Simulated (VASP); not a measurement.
# Mo2N in VASP: further runs

One slab, Mo2N, is run at these levels: PBE+D3(BJ); tasks: single point.

Program: VASP 6.6.1. These are calculated values, not measurements. Logs are shortened: lines on timing, memory, paths and dates and some standing lists are left out, and cuts for length are marked.

### 1 The cell of the first run

The cell holds a slab with vacuum, 6 atoms: a = 2.772 Å, b = 2.772 Å, c = 23.142 Å, α = 90.00°, β = 90.00°, γ = 120.00°.

The cell was built by a generator and needn't be a form met in nature.

### 2 Single point, PBE+D3(BJ) (upper layer slid by (0/6, 3/6) of the cell)

The input, INCAR:

```
SYSTEM = Mo2N
PREC = Accurate
ENCUT = 520
EDIFF = 1E-6
ISMEAR = 0
SIGMA = 0.1
LREAL = .FALSE.
LASPH = .TRUE.
NELM = 100
ALGO = Fast
ISIF = 2
LWAVE = .FALSE.
LCHARG = .TRUE.
LDIPOL = .TRUE.
IDIPOL = 3
DIPOL = 0.5 0.5 0.398
GGA = PE
IVDW = 12
LELF = .TRUE.
LVHAR = .TRUE.
LVACPOTAV = .TRUE.
NBANDS = 42
```

The input, KPOINTS:

```
regular mesh
0
G
  12 12 1
  0 0 0
```

The input, POSCAR:

```
Mo2N
1.0
    2.7716717729      0.0000000000      0.0000000000
   -1.3858358865      2.4003381663      0.0000000000
    0.0000000000      0.0000000000     23.1417475840
Mo N
4 2
Direct
    0.3333333333      0.6666666667      0.3163492198
    0.6666666667      0.3333333333      0.1944537673
    0.0000000000      1.5000000000      0.6024500757
    0.3333333333      1.1666666667      0.4805546233
    0.0000000000      0.0000000000      0.2554014935
   -0.3333333333      0.8333333333      0.5415023495
```

Potentials or basis: VASP PAW PBE potentials, release 64 (Mo_sv, N).

Command:

```bash
> cat potpaw_PBE.64/Mo_sv/POTCAR potpaw_PBE.64/N/POTCAR > POTCAR
> mpirun -np 1 vasp_std > vasp.out
```

OUTCAR:

```text
SYSTEM = Mo2N
   PREC = Accurate
   ENCUT = 520
   EDIFF = 1E-6
   ISMEAR = 0
   LREAL = .FALSE.
   LASPH = .TRUE.
   NELM = 100
   ISIF = 2
   GGA = PE
   IVDW = 12
 IVDW          = 12

 ion  position               nearest neighbor table
   1  0.333  0.667  0.316-   5 2.13   5 2.13   5 2.13   2 3.24   2 3.24   2 3.24
   2  0.667  0.333  0.194-   5 2.13   5 2.13   5 2.13   1 3.24   1 3.24   1 3.24
   3  0.000  0.500  0.602-   6 2.13   6 2.13   6 2.13   4 3.24   4 3.24   4 3.24
   4  0.333  0.167  0.481-   6 2.13   6 2.13   6 2.13   3 3.24   3 3.24   3 3.24
   5  0.000  0.000  0.255-   2 2.13   2 2.13   2 2.13   1 2.13   1 2.13   1 2.13
   6  0.667  0.833  0.542-   4 2.13   4 2.13   3 2.13   3 2.13   3 2.13   4 2.13

  LATTYP: Found a hexagonal cell.
 ALAT       =     2.7716717729
 C/A-ratio  =     8.3493824234

  Lattice vectors:

 A1 = (   2.7716717729,   0.0000000000,   0.0000000000)
 A2 = (  -1.3858358865,   2.4003381663,   0.0000000000)
 A3 = (   0.0000000000,   0.0000000000,  23.1417475840)

Analysis of symmetry for initial positions (statically):
=====================================================================
 Subroutine PRICEL returns:
 Original cell was already a primitive cell.

 Routine SETGRP: Setting up the symmetry group for a
 hexagonal supercell.

 Subroutine GETGRP returns: Found  4 space group operations
 (whereof  2 operations were pure point group operations)
 out of a pool of 24 trial point group operations.

The static configuration has the point symmetry C_1h.
 The point group associated with its full space group is C_2h.

Analysis of symmetry for dynamics (positions and initial velocities):
=====================================================================
 Subroutine PRICEL returns:
 Original cell was already a primitive cell.

 Routine SETGRP: Setting up the symmetry group for a
 hexagonal supercell.

 Subroutine GETGRP returns: Found  4 space group operations
 (whereof  2 operations were pure point group operations)
 out of a pool of 24 trial point group operations.

The dynamic configuration has the point symmetry C_1h.
 The point group associated with its full space group is C_2h.

 Subroutine INISYM returns: Found  4 space group operations
 (whereof  2 operations are pure point group operations),
 and found     1 'primitive' translations

----------------------------------------------------------------------------------------

                                     Primitive cell

  volume of cell :     153.9609

  direct lattice vectors                    reciprocal lattice vectors
     2.771671773  0.000000000  0.000000000     0.360793082  0.208303983  0.000000000
    -1.385835887  2.400338166  0.000000000     0.000000000  0.416607966  0.000000000
     0.000000000  0.000000000 23.141747584     0.000000000  0.000000000  0.043211948

  length of vectors
     2.771671773  2.771671773 23.141747584     0.416607966  0.416607966  0.043211948

  position of ions in fractional coordinates (direct lattice)
     0.333333333  0.666666667  0.316349220
     0.666666667  0.333333333  0.194453767
     1.000000000  0.500000000  0.602450076
     0.333333333  0.166666667  0.480554623
     0.000000000  0.000000000  0.255401494
     0.666666667  0.833333333  0.541502349

  ion indices of the primitive-cell ions
   primitive index   ion index
                 1           1
                 2           2
                 3           3
                 4           4
                 5           5
                 6           6

----------------------------------------------------------------------------------------

 KPOINTS: regular mesh

Automatic generation of k-mesh.
 Grid dimensions read from file:
 generate k-points for:   12   12    1

 Generating k-lattice:

  Cartesian coordinates                     Fractional coordinates (reciprocal lattice)
     0.030066090  0.017358665  0.000000000     0.083333333 -0.000000000  0.000000000
     0.000000000  0.034717330  0.000000000     0.000000000  0.083333333  0.000000000
     0.000000000  0.000000000  0.043211948     0.000000000  0.000000000  1.000000000

  Length of vectors
     0.034717330  0.034717330  0.043211948

  Shift w.r.t. Gamma in fractional coordinates (k-lattice)
     0.000000000  0.000000000  0.000000000

 Subroutine IBZKPT returns following result:
 ===========================================

 Found     43 irreducible k-points:

 Following reciprocal coordinates:
            Coordinates               Weight
  0.000000  0.000000  0.000000      1.000000
  0.083333  0.000000  0.000000      2.000000
  0.000000  0.083333  0.000000      4.000000
  0.166667  0.000000  0.000000      2.000000
  0.000000  0.166667  0.000000      4.000000
  0.250000  0.000000  0.000000      2.000000
[... 16 lines left out ...]
 -0.083333  0.416667  0.000000      4.000000
 -0.416667  0.333333  0.000000      4.000000
 [... further k-points ...]
   k-points           NKPTS =     43   k-points in BZ     NKDIM =     43   number of bands    NBANDS=     42
   number of dos      NEDOS =    301   number of ions     NIONS =      6
   total plane-waves  NPLWV = 103680
   dimension x,y,z NGX =    24 NGY =   24 NGZ =  180
   dimension x,y,z NGXF=    48 NGYF=   48 NGZF=  360
   ions per type =               4   2
   NGX,Y,Z   is equivalent  to a cutoff of  14.40, 14.40, 12.93 a.u.
   NGXF,Y,Z  is equivalent  to a cutoff of  28.79, 28.79, 25.86 a.u.
 SYSTEM =  Mo2N
   PREC   = accura    normal or accurate (medium, high low for compatibility)
   ISTART =      0    job   : 0-new  1-cont  2-samecut
   ICHARG =      2    charge: 1-file 2-atom 10-const
   ISPIN  =      1    spin polarized calculation?
   LNONCOLLINEAR =      F non collinear calculations
   LSORBIT =      F    spin-orbit coupling
   LASPH  =      T    aspherical Exc in radial PAW
   ENCUT  =  520.0 eV  38.22 Ry    6.18 a.u.   5.15  5.15 43.03*2*pi/ulx,y,z
   NELM   =    100;   NELMIN=  2; NELMDL= -5     # of ELM steps
   EDIFF  = 0.1E-05   stopping-criterion for ELM
   LREAL  =      F    real-space projection
   EDIFFG = 0.1E-04   stopping-criterion for IOM
   NSW    =      0    number of steps for IOM
   IBRION =     -1    ionic relax: 0-MD 1-quasi-New 2-CG
   NFREE  =      0    steps in history (QN), initial steepest desc. (CG)
   ISIF   =      2    stress and relaxation
   ISYM   =      2    0-nonsym 1-usesym 2-fastsym
   POTIM  = 0.5000    time-step for ionic-motion
   TEBEG  =    0.0;   TEEND  =   0.0 temperature during run
   PSTRESS=    0.0 pullay stress
   NELECT =      66.0000    total number of electrons
   NUPDOWN=      -1.0000    fix difference up-down
   EMIN   =  10.00;   EMAX   =-10.00  energy-range for DOS
   EFERMI =   0.00;   METHOD = LEGACY
   ISMEAR =     0;   SIGMA  =   0.10  broadening in eV -4-tet -1-fermi 0-gaus
   EFERMI_NEDOS =   21; number of points for ismear=-14 and -15
   IALGO  =     68    algorithm
   IMIX   =      4    mixing-type and parameters
     AMIX     =   0.40;   BMIX     =  1.00
     AMIX_MAG =   1.60;   BMIX_MAG =  1.00
  volume/ion in A,a.u.               =      25.66       173.16
  Fermi-wavevector in a.u.,A,eV,Ry     =   1.234391  2.332660 20.731479  1.523721
  Thomas-Fermi vector in A             =   2.369083
   LORBIT       =      0    0 simple, 1 ext, 2 COOP (PROOUT), +10 PAW based schemes
   GGA     = PE    functional components
   LHFCALC =     F    Hartree Fock is set to
   AEXX    =    0.0000 exact exchange contribution
   IVDW    =    12    specifies the selected vdW correction
   LEPSILON=     F    determine dielectric tensor
   LRPA    =     F    only Hartree local field effects (RPA)
 non-spin polarized calculation
 RMM-DIIS sequential band-by-band and
 Gauss-broadening in eV      SIGMA  =   0.10
  energy-cutoff  :      520.00
  volume of cell :      153.96
 maximum number of plane-waves:      4165
 NGX is ok and might be reduce to    24
   NGX = 11   NGY = 11   NGZ = 87

 dipolmoment           0.000000      0.000000      0.000036 electrons x Angstroem

 number of electron      65.9999995 magnetization

 dipolmoment           0.000000      0.000000     -0.000002 electrons x Angstroem

 Free energy of the ion-electron system (eV)
  ---------------------------------------------------
  ext. energy  EPLUGINS =         0.00000000
  ---------------------------------------------------
  free energy    TOTEN  =       -56.74206052 eV

  energy without entropy =      -56.72237329  energy(sigma->0) =      -56.73221690

 E-fermi :   3.3445     XC(G=0):  -7.4611

 val. band max:        3.3131782580   @ k =  -0.1667   0.4167   0.0000
 cond. band min:       3.3572892971   @ k =   0.1667   0.0000   0.0000
 fundamental gap:      0.0441110391
 Fermi energy:         3.3445342576

 k-point     1 :       0.0000    0.0000    0.0000
  band No.  band energies     occupation
      1     -58.2011      2.00000
      2     -58.2007      2.00000
      3     -58.1701      2.00000
      4     -58.1700      2.00000
      5     -32.6489      2.00000
      6     -32.6431      2.00000
[... 34 lines left out ...]
     41       4.4403      0.00000
     42       4.4626      0.00000

 k-point     2 :       0.0833    0.0000    0.0000
  band No.  band energies     occupation
      1     -58.1880      2.00000
      2     -58.1877      2.00000
      3     -58.1578      2.00000
      4     -58.1576      2.00000
      5     -32.6297      2.00000
      6     -32.6240      2.00000
[... 34 lines left out ...]
     41       4.6005      0.00000
     42       4.7071      0.00000

 k-point     3 :       0.0000    0.0833    0.0000
  band No.  band energies     occupation
      1     -58.1880      2.00000
      2     -58.1877      2.00000
      3     -58.1578      2.00000
      4     -58.1576      2.00000
      5     -32.6296      2.00000
      6     -32.6241      2.00000
[... 34 lines left out ...]
     41       4.6044      0.00000
     42       5.0726      0.00000

 k-point     4 :       0.1667    0.0000    0.0000
  band No.  band energies     occupation
      1     -58.1522      2.00000
      2     -58.1518      2.00000
      3     -58.1239      2.00000
      4     -58.1238      2.00000
      5     -32.5773      2.00000
      6     -32.5721      2.00000
[... 844 lines left out ...]
     41       6.1502      0.00000
     42       6.2004      0.00000

 k-point    23 :      -0.0833    0.4167    0.0000
  band No.  band energies     occupation
      1     -58.0270      2.00000
      2     -58.0269      2.00000
      3     -58.0073      2.00000
      4     -58.0073      2.00000
      5     -32.6523      2.00000
      6     -32.6514      2.00000
[... 34 lines left out ...]
     41       6.1314      0.00000
     42       6.2131      0.00000

 k-point    24 :      -0.4167    0.3333    0.0000
  band No.  band energies     occupation
      1     -58.0270      2.00000
      2     -58.0268      2.00000
      3     -58.0073      2.00000
      4     -58.0073      2.00000
      5     -32.6524      2.00000
      6     -32.6516      2.00000
[... 34 lines left out ...]
     41       6.1509      0.00000
     42       6.2040      0.00000

 [... further k-points ...]

------------------------ aborting loop because EDIFF is reached ----------------------------------------

 Edisp (eV)   -2.37399

 E8    (eV) :    -1.0743

  FORCE on cell =-STRESS in cart. coord.  units (eV):
  Direction    XX          YY          ZZ          XY          YZ          ZX
  --------------------------------------------------------------------------------------
  -------------------------------------------------------------------------------------
  Total       0.48896     0.68935    -4.55868    -0.17355     0.05677     0.09834
  in kB       5.08826     7.17367   -47.43941    -1.80602     0.59082     1.02333
  external pressure =      -11.73 kB  Pullay stress =        0.00 kB

 VOLUME and BASIS-vectors are now :
 -----------------------------------------------------------------------------
  energy-cutoff  :      520.00
  volume of cell :      153.96
      direct lattice vectors                 reciprocal lattice vectors
     2.771671773  0.000000000  0.000000000     0.360793082  0.208303983  0.000000000
    -1.385835887  2.400338166  0.000000000     0.000000000  0.416607966  0.000000000
     0.000000000  0.000000000 23.141747584     0.000000000  0.000000000  0.043211948

 POSITION                                       TOTAL-FORCE (eV/Angst)
 -----------------------------------------------------------------------------------
     -0.00000      1.60023      7.32087         0.024126      0.013929      1.108624
      1.38584      0.80011      4.50000        -0.003007     -0.001736      0.027383
     -0.69292      1.20017     13.94175         0.003007      0.001736     -0.027383
      0.69292      0.40006     11.12087        -0.024126     -0.013929     -1.108624
      0.00000      0.00000      5.91044        -0.024448     -0.014115      0.000151
      0.69292      2.00028     12.53131         0.024448      0.014115     -0.000151
 -----------------------------------------------------------------------------------
    total drift:                                0.000000      0.000000     -0.000192

  FREE ENERGIE OF THE ION-ELECTRON SYSTEM (eV)
  ---------------------------------------------------
  free  energy   TOTEN  =       -59.1160548714 eV

  energy  without entropy=      -59.0963676403  energy(sigma->0) =      -59.10621126

 vacuum level on the upper side and lower side of the slab         8.490         8.490
```

Run time: 3.7 min. Hardware: 1 thread of Intel Xeon 6975P-C (Granite Rapids), shared host; peak memory 0.44 GiB.

Results:

```
Free energy                     : -59.1161 eV
Largest force                   : 1.109 eV/Å
Band gap on the k mesh          : none (metal or under the smearing width)
Dispersion energy per atom      : -0.396 eV
Work function of the upper face : 5.15 eV
Work function of the lower face : 5.15 eV
```

Forces in eV/Å, atoms in the order of the input:
```
Mo   0.024  0.014  1.109
Mo  -0.003 -0.002  0.027
Mo   0.003  0.002 -0.027
Mo  -0.024 -0.014 -1.109
N   -0.024 -0.014  0.000
N    0.024  0.014  0.000
```

### 3 Single point, PBE+D3(BJ) (upper layer slid by (0/6, 1/6) of the cell)

The input, INCAR:

```
SYSTEM = Mo2N
PREC = Accurate
ENCUT = 520
EDIFF = 1E-6
ISMEAR = 0
SIGMA = 0.1
LREAL = .False.
LASPH = .True.
NELM = 100
ALGO = Fast
ISIF = 2
LWAVE = .False.
LCHARG = .True.
LDIPOL = .True.
IDIPOL = 3
DIPOL = 0.5 0.5 0.398
GGA = PE
IVDW = 12
LELF = .True.
LVHAR = .True.
LVACPOTAV = .True.
NBANDS = 42
```

The input, KPOINTS:

```
regular mesh
0
Gamma
  12 12 1
  0 0 0
```

The input, POSCAR:

```
Mo2N
1.0
    2.7716717729      0.0000000000      0.0000000000
   -1.3858358865      2.4003381663      0.0000000000
    0.0000000000      0.0000000000     23.1417475840
Mo N
4 2
Direct
    0.3333333333      0.6666666667      0.3163492198
    0.6666666667      0.3333333333      0.1944537673
    0.0000000000      1.1666666667      0.6024500757
    0.3333333333      0.8333333333      0.4805546233
    0.0000000000      0.0000000000      0.2554014935
   -0.3333333333      0.5000000000      0.5415023495
```

Potentials or basis: VASP PAW PBE potentials, release 64 (Mo_sv, N).

Command:

```bash
> cat potpaw_PBE.64/Mo_sv/POTCAR potpaw_PBE.64/N/POTCAR > POTCAR
> mpirun -np 1 vasp_std > vasp.out
```

OUTCAR:

```text
SYSTEM = Mo2N
   PREC = Accurate
   ENCUT = 520
   EDIFF = 1E-6
   ISMEAR = 0
   LREAL = .False.
   LASPH = .True.
   NELM = 100
   ISIF = 2
   GGA = PE
   IVDW = 12
 IVDW          = 12

 ion  position               nearest neighbor table
   1  0.333  0.667  0.316-   5 2.13   5 2.13   5 2.13   2 3.24   2 3.24   2 3.24
   2  0.667  0.333  0.194-   5 2.13   5 2.13   5 2.13   1 3.24   1 3.24   1 3.24
   3  0.000  0.167  0.602-   6 2.13   6 2.13   6 2.13   4 3.24   4 3.24   4 3.24
[... 1303 lines left out ...]
  -------------------------------------------------------------------------------------
  Total       0.29971     0.30131    -3.63799    -0.06604     0.51772    -0.28830
  in kB       3.11894     3.13556   -37.85838    -0.68721     5.38757    -3.00020
  external pressure =      -10.53 kB  Pullay stress =        0.00 kB

 VOLUME and BASIS-vectors are now :
 -----------------------------------------------------------------------------
  energy-cutoff  :      520.00
  volume of cell :      153.96
      direct lattice vectors                 reciprocal lattice vectors
     2.771671773  0.000000000  0.000000000     0.360793082  0.208303983  0.000000000
    -1.385835887  2.400338166  0.000000000     0.000000000  0.416607966  0.000000000
     0.000000000  0.000000000 23.141747584     0.000000000  0.000000000  0.043211948

 POSITION                                       TOTAL-FORCE (eV/Angst)
 -----------------------------------------------------------------------------------
     -0.00000      1.60023      7.32087         0.067092     -0.087105      0.913861
      1.38584      0.80011      4.50000        -0.002182     -0.000618     -0.011507
     -0.23097      0.40006     13.94175         0.002182      0.000618      0.011507
     -0.23097      2.00028     11.12087        -0.067092      0.087105     -0.913861
      0.00000      0.00000      5.91044         0.008137     -0.027332      0.028252
      1.15486      1.20017     12.53131        -0.008137      0.027332     -0.028252
 -----------------------------------------------------------------------------------
    total drift:                                0.000000      0.000000     -0.000244

  FREE ENERGIE OF THE ION-ELECTRON SYSTEM (eV)
  ---------------------------------------------------
  free  energy   TOTEN  =       -59.0266401447 eV

  energy  without entropy=      -59.0089232592  energy(sigma->0) =      -59.01778170

 vacuum level on the upper side and lower side of the slab         8.508         8.508
```

OSZICAR:

```text
N       E                     dE             d eps       ncg     rms          rms(c)
DAV:   1     0.746923792275E+03    0.74692E+03   -0.41337E+04  7256   0.149E+03
DAV:   2    -0.277046759492E+02   -0.77463E+03   -0.75308E+03  7316   0.458E+02
DAV:   3    -0.631005249812E+02   -0.35396E+02   -0.34343E+02  8272   0.895E+01
[... 15 lines left out ...]
RMM:  19    -0.566521672707E+02   -0.39185E-04   -0.52547E-05  5856   0.902E-03    0.233E-03
RMM:  20    -0.566521946545E+02   -0.27384E-04   -0.26933E-05  5314   0.503E-03    0.118E-03
RMM:  21    -0.566522036728E+02   -0.90183E-05   -0.12563E-05  4202   0.283E-03    0.819E-04
RMM:  22    -0.566522052717E+02   -0.15990E-05   -0.76921E-06  3620   0.220E-03    0.452E-04
RMM:  23    -0.566522060763E+02   -0.80456E-06   -0.33917E-06  3673   0.184E-03
   1 F= -.59026640E+02 E0= -.59017782E+02  d E =-.177169E-01
```

It took 6.5 min on 1 thread of Intel Xeon 6975P-C (Granite Rapids), shared host; peak memory 0.56 GiB.

Results:

```
Free energy                     : -59.0266 eV
Largest force                   : 0.920 eV/Å
Band gap on the k mesh          : none (metal or under the smearing width)
Dispersion energy per atom      : -0.396 eV
Work function of the upper face : 5.15 eV
Work function of the lower face : 5.15 eV
```

Forces in eV/Å, atoms in the order of the input:
```
Mo   0.067 -0.087  0.914
Mo  -0.002 -0.001 -0.012
Mo   0.002  0.001  0.012
Mo  -0.067  0.087 -0.914
N    0.008 -0.027  0.028
N   -0.008  0.027 -0.028
```
